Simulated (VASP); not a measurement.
```
InN
1.0
    0.00000     2.49000     2.49000
    2.49000     0.00000     2.49000
    2.49000     2.49000     0.00000
In N
1 1
Direct
  0.00000   0.00000   0.00000
  0.25000   0.25000   0.25000
```

The base run (VASP): PBE GGA, plane waves, VASP's PBE PAW potentials (set 64). Run with 520 eV cut-off, 8×8×8 Γ-centred mesh, Gaussian smearing of 0.050 eV, potentials In_d N.

One setting is varied; ΔE counts from the base run. The base run took about 7 core-seconds. Times come from single runs on busy shared machines, so they are rough: good to a factor of about 2.

Pressures at a finite cut-off, here 520 eV, hold a Pulay part, which wasn't tested here.

| setting | cost over the base run | electronic steps | ΔE (meV/atom) | pressure (GPa) |
|---|---|---|---|---|
| PREC = Low | within a factor of 2 | 13 | -0.1 | 5.71 |
| PREC = Normal | within a factor of 2 | 13 | 0.0 | 5.74 |
| PREC = Single | within a factor of 2 | 13 | -0.2 | 5.74 |
| LASPH = .FALSE. | within a factor of 2 | 13 | 0.6 | 5.76 |
| base run | reference | 13 | 0.0 | 5.74 |
| ADDGRID = .TRUE. | within a factor of 2 | 13 | 0.0 | 5.74 |
| LREAL = Auto | within a factor of 2 | 13 | -0.3 | 5.55 |

Left out are runs that failed, have no time on record or changed the cell.

The compound is InN in the zinc blende structure, a metastable form; wurtzite is the usual one. The cell was not relaxed at this level.
